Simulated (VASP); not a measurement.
Elastic constants (GPa) of a crystal from PBEsol GGA, VASP's PBE PAW potentials (set 64) (VASP):

```
       xx     yy     zz     yz     xz     xy
--  -----  -----  -----  -----  -----  -----
xx  812.5   97.5   97.5    0.0    0.0    0.0
yy   97.5  812.5   97.5    0.0    0.0    0.0
zz   97.5   97.5  812.5    0.0    0.0    0.0
yz    0.0    0.0    0.0  100.2    0.0    0.0
xz    0.0    0.0    0.0    0.0  100.2    0.0
xy    0.0    0.0    0.0    0.0    0.0  100.2
```

Finite-difference elastic constants of metals are sensitive to mesh and smearing; shear constants can be off by tens of GPa.

**Question.** Work out the Voigt, Reuss and Hill moduli, Young's modulus and Poisson's ratio.

**Answer.** All eigenvalues are positive (smallest 100.2 GPa), so the crystal is stable. K_V = (C11+C22+C33+2(C12+C13+C23))/9 = (2437.5 + 2×292.5)/9 = 335.8 GPa; G_V = (2437.5 − 292.5 + 3×300.6)/15 = 203.1 GPa. From the compliances, K_R = 335.8 GPa and G_R = 140.7 GPa. Hill: K = 335.8 GPa, G = 171.9 GPa, E = 9KG/(3K+G) = 440.6 GPa, ν = (3K−2G)/(2(3K+G)) = 0.281. K/G = 1.95, above Pugh's 1.75; universal anisotropy A^U = 2.22.

**Question.** With a density of 8.47 g/cm³, what are the mean sound speeds?

**Answer.** v_l = √((K+4G/3)/ρ) = 8.17 km/s and v_t = √(G/ρ) = 4.51 km/s. The crystal is NbN (rock salt), cubic.

The compound is NbN in the rock salt structure, the cubic δ form, which competes with hexagonal ones. It was relaxed first. VASP warned that the highest band is occupied, so more bands are needed.
